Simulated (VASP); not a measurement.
## V on the Fe site in Fe

Aim: the formation energy and local structure of V on the Fe site in Fe.

Program: VASP 6.6.1. Level of theory: PBEsol, spin-polarised from a ferromagnetic start (one magnetic atom a cell); plane waves and PAW (Fe), in the first sound run; inputs show where later runs differ. Results are calculated unless marked as measured.

Most raw output is cut from this account.

## Step 1: The host crystal

Symmetry: Im-3m, No. 229, cubic system. Conventional cell: a = 2.870 Å, b = 2.870 Å, c = 2.870 Å, α = 90.00°, β = 90.00°, γ = 90.00°. Nearest to Fe lie 8 Fe at 2.49 Å.

As a file:

```cif
data_structure
_symmetry_space_group_name_H-M 'P 1'
_symmetry_Int_Tables_number 1
_cell_length_a 2.4855
_cell_length_b 2.4855
_cell_length_c 2.4855
_cell_angle_alpha 109.471
_cell_angle_beta 109.471
_cell_angle_gamma 109.471
_cell_volume 11.82
loop_
_atom_site_label
_atom_site_type_symbol
_atom_site_fract_x
_atom_site_fract_y
_atom_site_fract_z
_atom_site_occupancy
Fe1 Fe 0.00000 0.00000 0.00000 1
```

## Step 2: The host at zero pressure

The later steps need the crystal at this functional's own lattice; a raised cutoff keeps the stress reliable while the cell changes.

The input, INCAR:

```
SYSTEM = Fe
PREC = Accurate
ENCUT = 350
EDIFF = 1E-06
NELM = 120
ISMEAR = 1
SIGMA = 0.15
LREAL = .FALSE.
ALGO = Normal
GGA = PS
NBANDS = 12
ISPIN = 2
MAGMOM = 3
LASPH = .TRUE.
LMAXMIX = 4
LORBIT = 11
LWAVE = .FALSE.
LCHARG = .FALSE.
KPAR = 8
IBRION = 2
NSW = 40
ISIF = 3
EDIFFG = -0.02
POTIM = 0.4
```

The input, POSCAR:

```
Fe
1.0
   -1.4350000000      1.4350000000      1.4350000000
    1.4350000000     -1.4350000000      1.4350000000
    1.4350000000      1.4350000000     -1.4350000000
Fe
1
Direct
    0.0000000000      0.0000000000      0.0000000000
```

The input, KPOINTS:

```
Automatic mesh
0
Gamma
16 16 16
0 0 0
```

Potentials, in the order of the species: Fe (PBE family, release 64).

Launch:

```sh
mpirun -np 8 vasp_std
```

Run time: 18 s. Hardware: 8 MPI ranks of AMD EPYC 7R43, shared host; peak memory 0.85 GiB; 2.3 min of CPU time.

The cell holds one magnetic atom, so no antiferromagnetic order fits into it. The PAW data sets were made with PBE, which is usual practice but a small mismatch for other functionals. After so large a change of volume the plane waves of the start cell no longer fit, so the final stress carries a basis-set error. The run keeps the 48 symmetry operations of its start, so it cannot find a distortion of lower symmetry.

Relaxation path:

| step | energy less that of the first step (eV) | largest force (eV/Å) | pressure (GPa) | volume (Å³) |
| --- | --- | --- | --- | --- |
| 1 | 0.0000 | 0.0000 | -15.74 | 11.82 |
| 2 | -0.0393 | 0.0000 | 11.24 | 10.30 |
| 3 | -0.0551 | 0.0000 | -0.34 | 10.79 |
| 4 | -0.0551 | 0.0000 | 0.05 | 10.77 |

| conventional cell, symmetrised | before | after | change |
| --- | --- | --- | --- |
| a (Å) | 2.870 | 2.782 | -3.1 % |
| b (Å) | 2.870 | 2.782 | -3.1 % |
| c (Å) | 2.870 | 2.782 | -3.1 % |
| volume (Å³/atom) | 11.82 | 10.77 | -8.9 % |

The relaxed structure:

```cif
data_structure
_symmetry_space_group_name_H-M 'P 1'
_symmetry_Int_Tables_number 1
_cell_length_a 2.4096
_cell_length_b 2.4096
_cell_length_c 2.4096
_cell_angle_alpha 109.471
_cell_angle_beta 109.471
_cell_angle_gamma 109.471
_cell_volume 10.77
loop_
_atom_site_label
_atom_site_type_symbol
_atom_site_fract_x
_atom_site_fract_y
_atom_site_fract_z
_atom_site_occupancy
Fe1 Fe 0.00000 0.00000 0.00000 1
```

This step gave:

| Property | Result |
| --- | --- |
| electronic cycles | 39 |
| electrons | 8 |
| free energy (TOTEN) | -8.925 eV |
| energy at zero smearing | -8.925 eV |
| Fermi energy | 6.271 eV |
| moment of the cell, from the last line of the log | 2.084 μB |
| metallic | yes |

Spin moment in the PAW sphere by atom:

| atom | spin moment in the PAW sphere (μB) |
| --- | --- |
| Fe1 | 2.06 |

The run ended after 4 ionic steps, 0.055 eV below its first step, once forces and stress met EDIFFG = -0.02.

## Step 3: Relax the host again, on a new basis

The volume changed by more than 5 %, so the plane waves of the start no longer fit; a second relaxation removes that error.

INCAR, as its differences from that of step 2:

```diff
@@ -20,3 +20,3 @@
 IBRION = 2
-NSW = 40
+NSW = 30
 ISIF = 3
```

The input, POSCAR:

```
Fe
1.0
   -1.3911892648      1.3911892648      1.3911892648
    1.3911892648     -1.3911892648      1.3911892648
    1.3911892648      1.3911892648     -1.3911892648
Fe
1
Direct
    0.0000000000      0.0000000000      0.0000000000
```

KPOINTS is that of step 2.

Launch:

```sh
mpirun -np 8 vasp_std
```

It took 6 s on 8 MPI ranks; peak memory 0.79 GiB; 42 s of CPU time.

Little changed from the start: no atom moved by 0.005 Å and no cell edge by 0.1 %.

Numbers from this step:

| Item | Value |
| --- | --- |
| electronic cycles | 12 |
| free energy (TOTEN) | -8.922 eV |
| energy at zero smearing | -8.922 eV |
| Fermi energy | 6.273 eV |
| moment of the cell, from the last line of the log | 2.085 μB |

The start already met the threshold, so nothing moved.

## Step 4: The supercell without the defect

This step: PBEsol, spin-polarised from a ferromagnetic start; plane waves and PAW (Fe) (VASP 6.6.1).

System of this step: Fe. The cell holds 54 atoms: 54 Fe. Its edges and angles: a = 8.347 Å, b = 8.347 Å, c = 8.347 Å, α = 90.0°, β = 90.0°, γ = 90.0°. It derives from Fe.

The same cell, mesh and cutoff without the defect give the energy to subtract and, in a gapped host, the band edges to count from, so that most errors cancel.

The input, INCAR:

```
SYSTEM = Fe
PREC = Normal
ENCUT = 300
EDIFF = 1E-05
NELM = 120
ISMEAR = 1
SIGMA = 0.2
LREAL = Auto
ALGO = Fast
GGA = PS
ISPIN = 2
MAGMOM = 3 3 3 3 3 3 3 3 3 3 3 3 3 3 3 3 3 3 3 3 3 3 3 3 3 3 3 3 3 3 3 3 3 3 3 3 3 3 3 3 3 3 3 3 3 3 3 3 3 3 3 3 3 3
NBANDS = 358
LASPH = .TRUE.
LMAXMIX = 4
LORBIT = 11
LWAVE = .FALSE.
LCHARG = .FALSE.
KPAR = 4
NCORE = 2
```

The input, POSCAR:

```
Fe
1.0
    8.3471355888      0.0000000000      0.0000000000
    0.0000000000      8.3471355888      0.0000000000
    0.0000000000      0.0000000000      8.3471355888
Fe
54
Direct
    0.0000000000      0.0000000000      0.0000000000
    0.3333333333      0.0000000000      0.0000000000
    0.6666666667      0.0000000000      0.0000000000
    0.0000000000      0.3333333333      0.0000000000
    0.0000000000      0.0000000000      0.3333333333
    0.1666666667      0.1666666667      0.1666666667
    0.3333333333      0.3333333333      0.0000000000
    0.3333333333      0.0000000000      0.3333333333
    0.5000000000      0.1666666667      0.1666666667
    0.6666666667      0.3333333333      0.0000000000
    0.6666666667      0.0000000000      0.3333333333
    0.8333333333      0.1666666667      0.1666666667
    0.0000000000      0.6666666667      0.0000000000
    0.0000000000      0.3333333333      0.3333333333
    0.1666666667      0.5000000000      0.1666666667
    0.3333333333      0.6666666667      0.0000000000
    0.0000000000      0.0000000000      0.6666666667
    0.1666666667      0.1666666667      0.5000000000
    0.3333333333      0.3333333333      0.3333333333
    0.5000000000      0.5000000000      0.1666666667
    0.6666666667      0.6666666667      0.0000000000
    0.3333333333      0.0000000000      0.6666666667
    0.5000000000      0.1666666667      0.5000000000
    0.6666666667      0.3333333333      0.3333333333
    0.8333333333      0.5000000000      0.1666666667
    0.6666666667      0.0000000000      0.6666666667
    0.8333333333      0.1666666667      0.5000000000
    0.0000000000      0.6666666667      0.3333333333
    0.1666666667      0.8333333333      0.1666666667
    0.0000000000      0.3333333333      0.6666666667
    0.1666666667      0.5000000000      0.5000000000
    0.3333333333      0.6666666667      0.3333333333
    0.5000000000      0.8333333333      0.1666666667
    0.1666666667      0.1666666667      0.8333333333
    0.3333333333      0.3333333333      0.6666666667
    0.5000000000      0.5000000000      0.5000000000
    0.6666666667      0.6666666667      0.3333333333
    0.8333333333      0.8333333333      0.1666666667
    0.5000000000      0.1666666667      0.8333333333
    0.6666666667      0.3333333333      0.6666666667
    0.8333333333      0.5000000000      0.5000000000
    0.8333333333      0.1666666667      0.8333333333
    0.0000000000      0.6666666667      0.6666666667
    0.1666666667      0.8333333333      0.5000000000
    0.1666666667      0.5000000000      0.8333333333
    0.3333333333      0.6666666667      0.6666666667
    0.5000000000      0.8333333333      0.5000000000
    0.5000000000      0.5000000000      0.8333333333
    0.6666666667      0.6666666667      0.6666666667
    0.8333333333      0.8333333333      0.5000000000
    0.8333333333      0.5000000000      0.8333333333
    0.1666666667      0.8333333333      0.8333333333
    0.5000000000      0.8333333333      0.8333333333
    0.8333333333      0.8333333333      0.8333333333
```

The input, KPOINTS:

```
Automatic mesh
0
Monkhorst-Pack
4 4 4
0 0 0
```

Launch:

```sh
mpirun -np 8 vasp_std
```

The job ended after 1.9 min (8 MPI ranks; peak memory 3.1 GiB).

The magnetic state follows from one typed start and may not be the lowest.

Numbers from this step:

```yaml
electronic_cycles: 15
electrons: 432
free_energy_toten: -482.1182 eV
energy_at_zero_smearing: -482.1326 eV
fermi_energy: 6.272 eV
moment_of_the_cell_from_the_last_line_of_the_log: 114.2 μB
```

Spin moment in the PAW sphere by element, in μB:

| element | atoms | mean | spread (r.m.s.) | least | largest |
| --- | --- | --- | --- | --- | --- |
| Fe | 54 | 2.09 | 0.00 | 2.09 | 2.09 |

The atoms farthest from the mean of their element:

| atom | x, y, z (Å) | spin moment in the PAW sphere (μB) |
| --- | --- | --- |
| Fe1 | 0.00, 0.00, 0.00 | 2.09 |
| Fe2 | 2.78, 0.00, 0.00 | 2.09 |
| Fe3 | 5.56, 0.00, 0.00 | 2.09 |
| Fe4 | 0.00, 2.78, 0.00 | 2.09 |
| Fe5 | 0.00, 0.00, 2.78 | 2.09 |
| Fe6 | 1.39, 1.39, 1.39 | 2.09 |
| Fe7 | 2.78, 2.78, 0.00 | 2.09 |
| Fe8 | 2.78, 0.00, 2.78 | 2.09 |

The total moment is the log's last value; OUTCAR's line is one cycle older.

The host is treated as a metal, as its relaxation found a gap under 0.3 eV or none, and only the neutral defect is run.

## Step 5: Reference V

This step: PBEsol, no spin polarisation; plane waves and PAW (V) (VASP 6.6.1).

System of this step: V. Symmetry: Im-3m, No. 229, cubic system. Conventional cell: a = 3.020 Å, b = 3.020 Å, c = 3.020 Å, α = 90.00°, β = 90.00°, γ = 90.00°. Nearest to V lie 8 V at 2.62 Å.

The reference for V is its crystal, relaxed at the cutoff of the large cell.

The input, INCAR:

```
SYSTEM = V
PREC = Normal
ENCUT = 300
EDIFF = 1E-05
NELM = 120
ISMEAR = 1
SIGMA = 0.1
LREAL = Auto
ALGO = Fast
GGA = PS
NBANDS = 8
LASPH = .TRUE.
LORBIT = 11
LWAVE = .FALSE.
LCHARG = .FALSE.
KPAR = 8
IBRION = 2
NSW = 25
ISIF = 3
EDIFFG = -0.02
POTIM = 0.4
```

The input, POSCAR:

```
V
1.0
   -1.5100000000      1.5100000000      1.5100000000
    1.5100000000     -1.5100000000      1.5100000000
    1.5100000000      1.5100000000     -1.5100000000
V
1
Direct
    0.0000000000      0.0000000000      0.0000000000
```

The input, KPOINTS:

```
Automatic mesh
0
Gamma
12 12 12
0 0 0
```

Potentials, in the order of the species: V (PBE family, release 64).

Launch:

```sh
mpirun -np 8 vasp_std
```

Wall time 5.2 s (8 MPI ranks); peak memory 0.6 GiB.

This run has no spin polarisation, although V can carry a moment. Its electron count is odd, so without a moment it is a metal by construction. The data set V keeps the semicore shell frozen, which is cheaper and a little less accurate.

Step by step:

| step | energy less that of the first step (eV) | largest force (eV/Å) | pressure (GPa) | volume (Å³) |
| --- | --- | --- | --- | --- |
| 1 | 0.0000 | 0.0000 | -13.80 | 13.77 |
| 2 | -0.0183 | 0.0000 | 13.72 | 11.97 |
| 3 | -0.0475 | 0.0000 | -0.05 | 12.72 |

| conventional cell, symmetrised | before | after | change |
| --- | --- | --- | --- |
| a (Å) | 3.020 | 2.941 | -2.6 % |
| b (Å) | 3.020 | 2.941 | -2.6 % |
| c (Å) | 3.020 | 2.941 | -2.6 % |
| volume (Å³/atom) | 13.77 | 12.72 | -7.6 % |

Final coordinates:

```xyz
1
Lattice="-1.4705 1.4705 1.4705 1.4705 -1.4705 1.4705 1.4705 1.4705 -1.4705" Properties=species:S:1:pos:R:3 pbc="T T T"
V     0.0000    0.0000    0.0000
```

This step gave:

| Item | Value |
| --- | --- |
| electronic cycles | 27 |
| electrons | 5 |
| free energy (TOTEN) | -9.601 eV |
| energy at zero smearing | -9.600 eV |
| Fermi energy | 6.539 eV |

The run ended after 3 ionic steps, 0.048 eV below its first step, once forces and stress met EDIFFG = -0.02.

Energy at zero smearing: -9.60024 eV.

(Part 1 of 2 ends here.)

[Lines on the potential files, build, host, timing and source positions are cut from VASP's logs without a mark.]

[Logs are printed without paths, hosts, clocks, repeated set-up lines and the standing remarks that a program may print on its own settings, such as how far it seeks lower states.]

[Hosts, paths, dates, database ids (printed as entryN), source tags and the programs' standing remarks are cut or masked in the printed files.]

[Runs that stopped without an error message from VASP are left out.]

[In band tables of VASP the shares of atoms and orbitals are scaled to a sum of 1 inside the atoms' spheres.]
